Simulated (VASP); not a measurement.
## NaScSeS (a cell with a defect): single point with PBEsol

The system is NaScSeS (a cell with a defect).

```
Na Sc S Se
1.0
     1.93903    3.37588    0.06211
    -1.93584    3.37403    0.06675
    -0.00923   -2.11893    6.66201
Na Sc S Se
1 1 1 1
Direct
  0.04729 0.93144 0.99316
  0.52418 0.42299 0.48109
  0.21763 0.27585 0.69699
  0.77489 0.74962 0.27773
```

The cell was built by a generator and needn't be a form met in nature.

- Program: VASP 6.6.1
- Task: single point
- Functional: PBEsol
- Potentials or basis: VASP PAW PBE potentials, release 64 (Na_pv, Sc_sv, S, Se)
- Cutoff: 520 eV
- k mesh: 4 × 4 × 2
- Occupations: fermi-dirac, width 0.1 eV
- Spin: collinear spin, zero start
- Starting moments: [0.0, 0.0, 0.0, 0.0] μB

```json
{
  "Pressure": "1.0 GPa",
  "Largest force": "1.683 eV/Å",
  "Band gap on the k mesh": "1.87 eV, indirect (least direct gap 2.55 eV)",
  "Net moment": "0.00 μB per cell",
  "Valence electrons inside the program's atomic spheres": "Na 6.04; Sc 9.41; S 3.74; Se 3.97"
}
```

Forces in eV/Å, atoms in the order of the input:
```
Na  -0.239  0.179 -0.378
Sc  -0.725  0.784  1.301
S    0.374 -0.636  0.100
Se   0.590 -0.327 -1.023
```

Stress tensor (GPa, compression positive):
```
 1.17 -1.31 -0.92
-1.31 -0.30 -1.06
-0.92 -1.06  2.25
```

Levels at points of the mesh, in eV from the valence-band top:
Spin up:
```
           k point  band 11  band 12  band 13  band 14  band 15  band 16  band 17  band 18  band 19  band 20
(0.00, 0.00, 0.00)    -1.74    -1.66    -0.30    -0.17     0.00     2.62     2.65     2.88     3.76     4.33
(0.50, 0.00, 0.00)    -2.78    -1.94    -1.65    -1.46    -0.94     2.23     3.18     3.38     3.94     4.64
(0.00, 0.50, 0.00)    -2.90    -2.06    -1.75    -1.21    -1.08     2.20     3.25     3.34     4.38     4.75
(0.50, 0.50, 0.00)    -2.93    -1.59    -1.54    -1.24    -0.82     1.87     3.19     3.36     4.12     4.96
(0.00, 0.00, 0.50)    -2.04    -1.69    -1.19    -0.32    -0.06     2.61     2.65     2.93     4.15     4.70
(0.50, 0.00, 0.50)    -3.01    -1.61    -1.53    -1.18    -0.81     1.95     3.19     3.38     3.90     4.88
(0.00, 0.50, 0.50)    -3.05    -1.70    -1.52    -1.15    -0.92     1.90     3.25     3.36     4.40     4.81
(0.50, 0.50, 0.50)    -2.73    -1.96    -1.60    -1.52    -0.87     2.13     3.17     3.35     4.15     4.65
```
Spin down:
| k point | band 11 | band 12 | band 13 | band 14 | band 15 | band 16 | band 17 | band 18 | band 19 | band 20 |
| --- | --- | --- | --- | --- | --- | --- | --- | --- | --- | --- |
| (0.00, 0.00, 0.00) | -1.74 | -1.66 | -0.30 | -0.17 | 0.00 | 2.62 | 2.65 | 2.88 | 3.76 | 4.33 |
| (0.50, 0.00, 0.00) | -2.78 | -1.94 | -1.65 | -1.46 | -0.94 | 2.23 | 3.18 | 3.38 | 3.94 | 4.64 |
| (0.00, 0.50, 0.00) | -2.90 | -2.06 | -1.75 | -1.21 | -1.08 | 2.20 | 3.25 | 3.34 | 4.38 | 4.75 |
| (0.50, 0.50, 0.00) | -2.93 | -1.59 | -1.54 | -1.24 | -0.82 | 1.87 | 3.19 | 3.36 | 4.12 | 4.96 |
| (0.00, 0.00, 0.50) | -2.04 | -1.69 | -1.19 | -0.32 | -0.06 | 2.61 | 2.65 | 2.93 | 4.15 | 4.70 |
| (0.50, 0.00, 0.50) | -3.01 | -1.61 | -1.53 | -1.18 | -0.81 | 1.95 | 3.19 | 3.38 | 3.90 | 4.88 |
| (0.00, 0.50, 0.50) | -3.05 | -1.70 | -1.52 | -1.15 | -0.92 | 1.90 | 3.25 | 3.36 | 4.40 | 4.81 |
| (0.50, 0.50, 0.50) | -2.73 | -1.96 | -1.60 | -1.52 | -0.87 | 2.13 | 3.17 | 3.35 | 4.15 | 4.65 |

Wall time 110 s on 1 thread of Intel(R) Xeon(R) Platinum 8259CL CPU @ 2.50GHz (Skylake/Cascade Lake) (shared host), peak memory 0.29 GiB.

Caveat: the k mesh is coarse (spacing up to 0.47 Å⁻¹), so the values aren't converged; the PAW data sets were made with another functional, which shifts forces and pressure a little. PBEsol gaps usually lie below the measured ones, often by a third to a half.
